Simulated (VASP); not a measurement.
Mg₂Sn (antifluorite) is relaxed at rising pressure, each step from the one before. Symmetry mostly holds the structure type, and other phases were not tried. The mesh follows the cell, and a change of mesh leaves a small step in the series.

Here is the system:

```cif
data_Mg2Sn
_chemical_formula_sum 'Mg2 Sn1'
_space_group_name_H-M_alt 'P 1'
_space_group_IT_number 1
_cell_length_a 4.70270
_cell_length_b 4.70270
_cell_length_c 4.70270
_cell_angle_alpha 60.000
_cell_angle_beta 60.000
_cell_angle_gamma 60.000
loop_
_space_group_symop_operation_xyz
  'x, y, z'
loop_
_atom_site_label
_atom_site_type_symbol
_atom_site_fract_x
_atom_site_fract_y
_atom_site_fract_z
_atom_site_occupancy
Mg1 Mg 0.25000 0.25000 0.25000 1
Mg2 Mg 0.75000 0.75000 0.75000 1
Sn1 Sn 0.00000 0.00000 0.00000 1
```

The numbers are results of LDA (Ceperley-Alder, Perdew-Zunger), VASP's LDA PAW potentials (set 64) (plane waves; VASP), not measurements. Run with 500 eV cut-off, 8×8×8 Γ-centred mesh, first-order Methfessel-Paxton smearing of 0.10 eV, potentials Mg Sn_d.

Unless said otherwise, spin-orbit coupling is left out, though it shifts the bands of the heavy elements here.

```
P (GPa)  V (Å³/atom)  H − H(0) (eV/atom)  space group  gap on the mesh (eV)  k-mesh
-------  -----------  ------------------  -----------  --------------------  ------
0              24.51               0.000        Fm-3m                  0.00   8×8×8
5                  ?                   ?        Fm-3m                  0.00   8×8×8
10             21.04               1.408        Fm-3m                  0.00   8×8×8
20             19.08               2.657        Fm-3m                  0.00   9×9×9
30             17.78               3.806        Fm-3m                  0.00   9×9×9
45                 ?                   ?        Fm-3m                  0.00   9×9×9
```

Problem. Complete the blanks.

Solution. 
- 45, V (Å³/atom): 16.35
- 45, H − H(0) (eV/atom): 5.399
- 5, V (Å³/atom): 22.44
- 5, H − H(0) (eV/atom): 0.731

Pressures at which the relaxation failed are left out.

The compound is Mg2Sn in the antifluorite structure.
